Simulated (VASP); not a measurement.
All values below come from optB86b-vdW, VASP's PBE PAW potentials (set 64) (plane waves; VASP).

A VASP calculation is set up with these files.

File KPOINTS:
```
Automatic mesh
0
Gamma
 8 8 8
0 0 0
```

POSCAR:
```
EuS
1
    0.0000000000     2.8816510152     2.8816510152
    2.8816510152     0.0000000000     2.8816510152
    2.8816510152     2.8816510152     0.0000000000
Eu S
1 1
Direct
  0.0000000000   0.0000000000   0.0000000000
  0.5000000000   0.5000000000   0.5000000000
```

INCAR:
```
# general
SYSTEM   = EuS
PREC     = Accurate
ENCUT    = 520   # plane-wave cut-off (eV)
LREAL    = .FALSE.   # projection in real space or not
LASPH    = .TRUE.   # aspherical one-centre terms

# electronic loop
EDIFF    = 1E-7
NELM     = 100   # most electronic steps
ALGO     = Normal   # blocked Davidson
LMAXMIX  = 6   # l cut-off of mixed one-centre charges

# smearing
ISMEAR   = 0
SIGMA    = 0.05

# functional
GGA      = MK
LUSE_VDW = .TRUE.
AGGAC    = 0.0
PARAM1   = 0.1234
PARAM2   = 1.0

# ions
ISIF     = 2   # forces and stress, cell fixed

# output
LWAVE    = .FALSE.
LCHARG   = .FALSE.
```

POTCAR, in this order: Eu_2 S (PBE.64 set). Program: vasp_std.

Problem. What will the output report for the number of irreducible k-points (NKPTS), largest plane-wave count, number of space-group operations, FFT grid (NGX, NGY, NGZ)?

Solution. 
| Property | Value |
|---|---|
| number of irreducible k-points (NKPTS) | 29 |
| largest plane-wave count | 1308 |
| number of space-group operations | 48 |
| FFT grid (NGX, NGY, NGZ) | 30 × 30 × 30 |

The compound is EuS in the rock salt structure. This cell is one point of a volume scan, at 0.97 of the reference volume. The 4f electrons are frozen in the core of the lanthanide potential, so 4f levels, which can set the real gap, and their magnetism are missing.
